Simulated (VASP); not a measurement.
# Si37PO30 (an interface model) in VASP: single point with PBE

Aim: the single point of Si37PO30 (an interface model) with PBE.

Program: VASP 6.6.1. These are calculated values, not measurements. Logs are shortened: lines on timing, memory, paths and dates and some standing lists are left out, and cuts for length are marked.

## 1. The crystal as given

The cell holds a interface, 68 atoms: a = 7.680 Å, b = 7.680 Å, c = 19.869 Å, α = 101.81°, β = 89.90°, γ = 90.00°.

The cell was built by a generator and needn't be a form met in nature.

## 2. Single point, PBE

INCAR reads:

```
SYSTEM = Si37PO30
PREC = Accurate
ENCUT = 400
EDIFF = 1E-7
ISMEAR = 0
SIGMA = 0.02
LREAL = .FALSE.
LASPH = .TRUE.
NELM = 80
ALGO = Normal
ISIF = 2
LWAVE = .FALSE.
LCHARG = .FALSE.
GGA = PE
NELECT = 332
```

KPOINTS reads:

```
regular mesh
0
G
  2 2 1
  0 0 0
```

POSCAR reads:

```
Si37PO30
1.0
    7.6799969400      0.0000352300      0.0068515500
    0.0000352300      7.6795939000     -0.0789777700
    0.0173134200     -3.8655216700     19.4891854700
P Si O
1 37 30
Direct
    0.7291293000      0.2427706800      0.0057920900
    0.3279103400      0.2377303700      0.0250998800
    0.1709329600      0.7659116300      0.0197232600
    0.7856863000      0.7178535700      0.0081065800
    0.2509378100      0.5132896600      0.9386390900
    0.2465874400      0.0236059800      0.9273508900
    0.7487396100      0.4489364500      0.9321915400
    0.7650480600      0.9534853100      0.9405056400
    0.4984759300      0.4477038600      0.8653605300
    0.5071008600      0.9281282700      0.8694787800
    0.0017974500      0.4352757100      0.8652516800
    0.9954331200      0.9628122600      0.8583371900
    0.5029286600      0.6523039100      0.7915390500
    0.4924134600      0.1528522900      0.8010983400
    0.0050920500      0.6621046600      0.7992778300
    0.9892001300      0.1624827800      0.7852228900
    0.7604855800      0.6277524900      0.7251655300
    0.7288522800      0.1167650800      0.7226381300
    0.2454119600      0.6086149200      0.7247152700
    0.2545963700      0.1212912900      0.7240824600
    0.7465224200      0.8297287800      0.6480352900
    0.7462061500      0.3389420000      0.6591803800
    0.2479007600      0.8311261300      0.6604795200
    0.2520428100      0.3252213800      0.6474985800
    0.0125601000      0.8399046100      0.5864904600
    0.9850316200      0.2504935000      0.5864928300
    0.4824693800      0.7509492700      0.5856434300
    0.5138718300      0.3425979000      0.5840237600
    0.0188501800      0.2915567000      0.1225097000
    0.4868627000      0.7996969600      0.1216325200
    0.2476097000      0.5956491500      0.2108289500
    0.7481342100      0.0934448800      0.2077964900
    0.4991337900      0.3903045700      0.2971805800
    0.9979728400      0.8937148400      0.2975111900
    0.7485980600      0.6881079700      0.3853394100
    0.2482435300      0.1892618800      0.3854156600
    0.9993615200      0.4858237500      0.4733142700
    0.4979832900      0.9866406900      0.4729106700
    0.2759761700      0.4331614000      0.0109652900
    0.1282349700      0.9232121200      0.9795560200
    0.0843556000      0.4819673500      0.1692678500
    0.9085816600      0.1639267400      0.1646199200
    0.5880144000      0.9754037200      0.1654290200
    0.4103321900      0.6630906200      0.1680304300
    0.3426235500      0.4646694600      0.2548980900
    0.1541342100      0.7752197800      0.2543496700
    0.8448575400      0.9651497500      0.2526513100
    0.6510236800      0.2706393900      0.2515511100
    0.5965621600      0.5670839100      0.3411227100
    0.4046592900      0.2589216400      0.3416247800
    0.0925126200      0.0722371700      0.3417713100
    0.9021812800      0.7627191300      0.3417125900
    0.8412058900      0.5500745800      0.4283865600
    0.6543419100      0.8714785900      0.4279141600
    0.3385347800      0.0497878000      0.4283642400
    0.1577529800      0.3748262100      0.4280076600
    0.2035168300      0.2035857500      0.0891076300
    0.8830767900      0.3204993900      0.0622113200
    0.6317370500      0.7082239900      0.0653264900
    0.3147122200      0.8438503600      0.0793489100
    0.5365273900      0.2407143200      0.0457807200
    0.9760977400      0.7283683500      0.0498773600
    0.0631764200      0.6732325100      0.5221250300
    0.9357747800      0.3495961000      0.5221137900
    0.9998354000      0.0302031300      0.5580078900
    0.5657627600      0.1748044100      0.5201849300
    0.4320439400      0.8547804400      0.5229086700
    0.4955657800      0.5314481400      0.5549410500
```

Potentials or basis: VASP PAW PBE potentials, release 64 (P, Si, O).

Run with:

```
cat potpaw_PBE.64/P/POTCAR potpaw_PBE.64/Si/POTCAR potpaw_PBE.64/O/POTCAR > POTCAR
mpirun -np 1 vasp_std > vasp.out
```

OUTCAR:

```text
SYSTEM = Si37PO30
   PREC = Accurate
   ENCUT = 400
   EDIFF = 1E-7
   ISMEAR = 0
   LREAL = .FALSE.
   LASPH = .TRUE.
   NELM = 80
   ISIF = 2
   GGA = PE
   NELECT = 332

 ion  position               nearest neighbor table
   1  0.729  0.243  0.006-  58 1.66  61 1.68   8 2.35   7 2.37
   2  0.328  0.238  0.025-  39 1.63  57 1.65  61 1.65   6 2.36  29 3.03   5 3.04
   3  0.171  0.766  0.020-  40 1.61  60 1.64  62 1.66   5 2.34   4 2.99   6 3.02  30 3.14
   4  0.786  0.718  0.008-  59 1.65  62 1.68   7 2.31   8 2.47   3 2.99
   5  0.251  0.513  0.939-  39 1.69   3 2.34   9 2.38  11 2.41   2 3.04
   6  0.247  0.024  0.927-  40 1.68  10 2.35   2 2.36  12 2.36   3 3.02
   7  0.749  0.449  0.932-   4 2.31   9 2.34  11 2.34   1 2.37
   8  0.765  0.953  0.941-   1 2.35  12 2.42  10 2.42   4 2.47
   9  0.498  0.448  0.865-   7 2.34  13 2.36  14 2.36   5 2.38
  10  0.507  0.928  0.869-   6 2.35  13 2.35  14 2.41   8 2.42
  11  0.002  0.435  0.865-   7 2.34  16 2.36  15 2.38   5 2.41
  12  0.995  0.963  0.858-  16 2.32   6 2.36  15 2.37   8 2.42
[... 12 lines left out ...]
  25  0.013  0.840  0.586-  63 1.66  65 1.67  23 2.34  21 2.39
  26  0.985  0.250  0.586-  64 1.66  65 1.67  22 2.35  24 2.39
  27  0.482  0.751  0.586-  67 1.66  68 1.67  23 2.33  21 2.39  28 3.14
  28  0.514  0.343  0.584-  66 1.66  68 1.67  22 2.33  24 2.39  27 3.14  38 3.15
  29  0.019  0.292  0.123-  58 1.64  41 1.64  42 1.65  57 1.65   2 3.03
  30  0.487  0.800  0.122-  59 1.63  60 1.64  44 1.64  43 1.64   3 3.14
  31  0.248  0.596  0.211-  45 1.64  46 1.64  41 1.65  44 1.65
  32  0.748  0.093  0.208-  48 1.64  47 1.64  42 1.65  43 1.65
  33  0.499  0.390  0.297-  45 1.64  49 1.64  48 1.64  50 1.64
  34  0.998  0.894  0.298-  46 1.64  47 1.64  52 1.64  51 1.64
  35  0.749  0.688  0.385-  49 1.63  52 1.63  54 1.65  53 1.65
  36  0.248  0.189  0.385-  50 1.63  51 1.64  55 1.65  56 1.65
  37  0.999  0.486  0.473-  63 1.64  64 1.64  56 1.64  53 1.64
  38  0.498  0.987  0.473-  67 1.64  66 1.64  54 1.64  55 1.64  28 3.15
  39  0.276  0.433  0.011-   2 1.63   5 1.69
  40  0.128  0.923  0.980-   3 1.61   6 1.68
  41  0.084  0.482  0.169-  29 1.64  31 1.65
  42  0.909  0.164  0.165-  29 1.65  32 1.65
  43  0.588  0.975  0.165-  30 1.64  32 1.65
  44  0.410  0.663  0.168-  30 1.64  31 1.65
[... 22 lines left out ...]
  67  0.432  0.855  0.523-  38 1.64  27 1.66
  68  0.496  0.531  0.555-  28 1.67  27 1.67

  LATTYP: Found a triclinic cell.
 ALAT       =    10.8611601543
 B/A-ratio  =     0.7071067812
 C/A-ratio  =     2.5016667510
 COS(alpha) =     0.0012764544
 COS(beta)  =     0.4946948501
 COS(gamma) =     0.7071067811

  Lattice vectors:

 A1 = (  -7.6800321700,  -7.6796291300,   0.0721262200)
 A2 = (  -7.6799969400,  -0.0000352300,  -0.0068515500)
 A3 = (  -0.0174191100, -19.1732600300, -19.2522521600)

Analysis of symmetry for initial positions (statically):
=====================================================================
 Subroutine PRICEL returns:
 Original cell was already a primitive cell.

 Routine SETGRP: Setting up the symmetry group for a
 triclinic supercell.

 Subroutine GETGRP returns: Found  1 space group operations
 (whereof  1 operations were pure point group operations)
 out of a pool of  2 trial point group operations.

The static configuration has the point symmetry C_1 .

Analysis of symmetry for dynamics (positions and initial velocities):
=====================================================================
 Subroutine PRICEL returns:
 Original cell was already a primitive cell.

 Routine SETGRP: Setting up the symmetry group for a
 triclinic supercell.

 Subroutine GETGRP returns: Found  1 space group operations
 (whereof  1 operations were pure point group operations)
 out of a pool of  2 trial point group operations.

The dynamic configuration has the point symmetry C_1 .

 Subroutine INISYM returns: Found  1 space group operations
 (whereof  1 operations are pure point group operations),
 and found     1 'primitive' translations

----------------------------------------------------------------------------------------

                                     Primitive cell

[... 164 lines left out ...]
    -0.000045872  0.000528762  0.051415424     0.000000000 -0.000000000  1.000000000

  Length of vectors
     0.065104270  0.066511578  0.051418163

  Shift w.r.t. Gamma in fractional coordinates (k-lattice)
     0.000000000  0.000000000  0.000000000

 Subroutine IBZKPT returns following result:
 ===========================================

 Found      4 irreducible k-points:

 Following reciprocal coordinates:
            Coordinates               Weight
  0.000000  0.000000  0.000000      1.000000
  0.500000  0.000000 -0.000000      1.000000
 -0.000000  0.500000  0.000000      1.000000
  0.500000  0.500000  0.000000      1.000000
   k-points           NKPTS =      4   k-points in BZ     NKDIM =      4   number of bands    NBANDS=    201
   number of dos      NEDOS =    301   number of ions     NIONS =     68
   total plane-waves  NPLWV = 350000
   dimension x,y,z NGX =    50 NGY =   50 NGZ =  140
   dimension x,y,z NGXF=   100 NGYF=  100 NGZF=  280
   ions per type =               1  37  30
   NGX,Y,Z   is equivalent  to a cutoff of  10.82, 10.82, 11.71 a.u.
   NGXF,Y,Z  is equivalent  to a cutoff of  21.65, 21.65, 23.43 a.u.
 SYSTEM =  Si37PO30
   PREC   = accura    normal or accurate (medium, high low for compatibility)
   ISTART =      0    job   : 0-new  1-cont  2-samecut
   ICHARG =      2    charge: 1-file 2-atom 10-const
   ISPIN  =      1    spin polarized calculation?
   LNONCOLLINEAR =      F non collinear calculations
   LSORBIT =      F    spin-orbit coupling
   LASPH  =      T    aspherical Exc in radial PAW
   ENCUT  =  400.0 eV  29.40 Ry    5.42 a.u.  12.52 12.52 32.40*2*pi/ulx,y,z
   NELM   =     80;   NELMIN=  2; NELMDL= -5     # of ELM steps
   EDIFF  = 0.1E-06   stopping-criterion for ELM
   LREAL  =      F    real-space projection
   EDIFFG = 0.1E-05   stopping-criterion for IOM
   NSW    =      0    number of steps for IOM
   IBRION =     -1    ionic relax: 0-MD 1-quasi-New 2-CG
   NFREE  =      0    steps in history (QN), initial steepest desc. (CG)
   ISIF   =      2    stress and relaxation
   ISYM   =      2    0-nonsym 1-usesym 2-fastsym
   POTIM  = 0.5000    time-step for ionic-motion
   TEBEG  =    0.0;   TEEND  =   0.0 temperature during run
   PSTRESS=    0.0 pullay stress
   NELECT =     332.0000    total number of electrons
   NUPDOWN=      -1.0000    fix difference up-down
   EMIN   =  10.00;   EMAX   =-10.00  energy-range for DOS
   EFERMI =   0.00;   METHOD = LEGACY
   ISMEAR =     0;   SIGMA  =   0.02  broadening in eV -4-tet -1-fermi 0-gaus
   EFERMI_NEDOS =   21; number of points for ismear=-14 and -15
   IALGO  =     38    algorithm
   IMIX   =      4    mixing-type and parameters
     AMIX     =   0.40;   BMIX     =  1.00
     AMIX_MAG =   1.60;   BMIX_MAG =  1.00
  volume/ion in A,a.u.               =      16.87       113.84
  Fermi-wavevector in a.u.,A,eV,Ry     =   1.082893  2.046371 15.954972  1.172657
  Thomas-Fermi vector in A             =   2.218946
   LORBIT       =      0    0 simple, 1 ext, 2 COOP (PROOUT), +10 PAW based schemes
   GGA     = PE    functional components
   LHFCALC =     F    Hartree Fock is set to
   AEXX    =    0.0000 exact exchange contribution
   IVDW    =     0    specifies the selected vdW correction
   LEPSILON=     F    determine dielectric tensor
   LRPA    =     F    only Hartree local field effects (RPA)
 non-spin polarized calculation
 Gauss-broadening in eV      SIGMA  =   0.02
  energy-cutoff  :      400.00
  volume of cell :     1147.11
 maximum number of plane-waves:     20859
   NGX = 25   NGY = 25   NGZ = 65

 number of electron     331.9999978 magnetization

 Free energy of the ion-electron system (eV)
  ---------------------------------------------------
  ext. energy  EPLUGINS =         0.00000000
  ---------------------------------------------------
  free energy    TOTEN  =      -473.45797851 eV

  energy without entropy =     -473.45797851  energy(sigma->0) =     -473.45797851

 E-fermi :   3.7529     XC(G=0):  -8.6555

 val. band max:        3.5837153343   @ k =   0.0000   0.0000   0.0000
 cond. band min:       4.3178884634   @ k =   0.0000   0.0000   0.0000
 fundamental gap:      0.7341731291
 Fermi energy:         3.7528704728

 k-point     1 :       0.0000    0.0000    0.0000
  band No.  band energies     occupation
      1     -18.6964      2.00000
      2     -17.9276      2.00000
      3     -17.7331      2.00000
      4     -17.4174      2.00000
      5     -17.2922      2.00000
      6     -17.2581      2.00000
[... 713 lines left out ...]
    177       6.3968      0.00000
    178       6.5317      0.00000
 [bands above 178 left out]

------------------------ aborting loop because EDIFF is reached ----------------------------------------

  FORCE on cell =-STRESS in cart. coord.  units (eV):
  Direction    XX          YY          ZZ          XY          YZ          ZX
  --------------------------------------------------------------------------------------
  -------------------------------------------------------------------------------------
  Total      -46.0610032    -38.8711791    -29.9716318     -0.8332015     -0.9526092      0.5666200
  in kB      -64.3336356    -54.2915720    -41.8615294     -1.1637367     -1.3305141      0.7914010
  external PRESSURE =     -53.4955790 kB  Pullay stress =       0.0000000 kB

 VOLUME and BASIS-vectors are now :
 -----------------------------------------------------------------------------
  energy-cutoff  :      400.00
  volume of cell :     1147.11
      direct lattice vectors                 reciprocal lattice vectors
     7.679996940  0.000035230  0.006851550     0.130208489 -0.000001791 -0.000116027
     0.000035230  7.679593900 -0.078977770    -0.000023687  0.130481371  0.025879941
     0.017313420 -3.865521670 19.489185470    -0.000045872  0.000528762  0.051415424

 POSITION                                       TOTAL-FORCE (eV/Angst)
 -----------------------------------------------------------------------------------
      5.59982      1.84202      0.09871        -0.022765      0.122187      0.978097
      2.51879      1.72866      0.47265        -1.179576      0.020661     -0.249629
      1.31313      5.80566      0.32507         0.259045     -0.037728      0.259702
      6.03423      5.48152      0.10668        -0.003428     -0.063414      0.934056
      1.94347      0.31354     18.25449        -0.019775      0.119213      0.021484
      1.90985     -3.40340     18.07314         0.106888     -0.046010      0.062856
[... 60 lines left out ...]
      3.32718      4.54307     10.12652        -0.006242     -0.215356      0.436145
      3.81557      1.93619     10.77677        -0.008704     -0.002810      0.215909
 -----------------------------------------------------------------------------------
    total drift:                               -0.003277      0.002470     -0.001179

  FREE ENERGIE OF THE ION-ELECTRON SYSTEM (eV)
  ---------------------------------------------------
  free  energy   TOTEN  =      -473.4579785073 eV

  energy  without entropy=     -473.4579785073  energy(sigma->0) =     -473.45797851
```

Wall time 41 min (1 thread of Intel Xeon Platinum 8488C (Sapphire Rapids), shared host); peak memory 0.95 GiB.

What came out:

| Item | Value |
| --- | --- |
| Free energy | -473.4580 eV |
| Largest force | 2.826 eV/Å |
| Band gap on the k mesh | 0.73 eV, direct |

Forces in eV/Å, atoms in the order of the input:
```
P   -0.023  0.122  0.978
Si  -1.180  0.021 -0.250
Si   0.259 -0.038  0.260
Si  -0.003 -0.063  0.934
Si  -0.020  0.119  0.021
Si   0.107 -0.046  0.063
Si  -0.045  0.124  0.064
Si   0.004  0.028 -0.076
Si  -0.238 -0.254  0.026
Si  -0.211  0.218  0.047
Si   0.254 -0.255 -0.031
Si   0.163  0.228  0.000
Si   0.258 -0.010  0.009
Si   0.035  0.002 -0.037
Si  -0.268  0.006  0.079
Si  -0.084 -0.002 -0.041
Si  -0.013  0.004 -0.070
Si   0.013 -0.003 -0.041
Si   0.021 -0.022  0.006
Si   0.014 -0.007  0.013
Si  -0.009  0.018  0.049
Si   0.000 -0.011  0.044
Si  -0.012  0.050  0.054
Si  -0.005 -0.031  0.049
Si   0.032 -0.074 -0.392
Si  -0.101  0.061 -0.378
Si  -0.013  0.020 -0.395
Si   0.113 -0.028 -0.382
Si   0.754 -0.475  1.783
Si  -0.129  0.020  0.733
Si   0.143  0.152  0.639
Si  -0.135 -0.132  0.707
Si  -0.008  0.010  0.288
Si   0.011  0.003  0.264
Si   0.001 -0.002 -0.139
Si  -0.005 -0.007 -0.147
Si  -0.006  0.003 -0.553
Si  -0.001 -0.006 -0.566
O    0.124 -0.162  0.063
O   -0.106  0.151 -0.105
O   -0.343 -0.305 -0.561
O    0.206  0.370 -0.601
O   -0.082 -0.084 -0.345
O    0.105  0.079 -0.312
O   -0.115  0.091 -0.240
O    0.075 -0.135 -0.222
O   -0.082  0.139 -0.243
O    0.115 -0.101 -0.252
O   -0.008 -0.032 -0.036
O    0.012  0.029 -0.037
O   -0.007 -0.022 -0.031
O    0.002  0.023 -0.032
O    0.084 -0.048  0.172
O   -0.092  0.050  0.179
O    0.087 -0.048  0.176
O   -0.083  0.048  0.173
O    0.099  0.060 -0.319
O   -2.036  0.042 -1.960
O    0.298 -0.065 -0.483
O   -0.123  0.034 -0.282
O    2.432  0.166 -0.243
O   -0.234 -0.033 -0.200
O   -0.003  0.219  0.414
O    0.017 -0.213  0.413
O    0.024  0.005  0.222
O   -0.026  0.218  0.422
O   -0.006 -0.215  0.436
O   -0.009 -0.003  0.216
```

Levels at points of the mesh, in eV from the valence-band top:
| k point | band 163 | band 164 | band 165 | band 166 | band 167 | band 168 | band 169 | band 170 |
| --- | --- | --- | --- | --- | --- | --- | --- | --- |
| (0.00, 0.00, 0.00) | -1.04 | -0.75 | -0.46 | 0.00 | 0.73 | 0.97 | 1.03 | 1.14 |
| (0.50, 0.00, 0.00) | -0.88 | -0.81 | -0.68 | -0.64 | 0.92 | 1.09 | 1.26 | 1.59 |
| (0.00, 0.50, 0.00) | -1.05 | -1.00 | -0.18 | -0.12 | 1.15 | 1.24 | 1.48 | 1.52 |
| (0.50, 0.50, 0.00) | -1.30 | -1.17 | -1.10 | -1.01 | 1.38 | 1.53 | 1.65 | 1.74 |

Caveat: the cell is charged against a uniform background, so pressure and absolute levels hang on convention; the cutoff is under 1.25 times the usual one of these potentials, so pressure, stress and relaxed cells hold a basis-set (Pulay) error. PBE gaps usually lie below the measured ones, often by a third to a half.
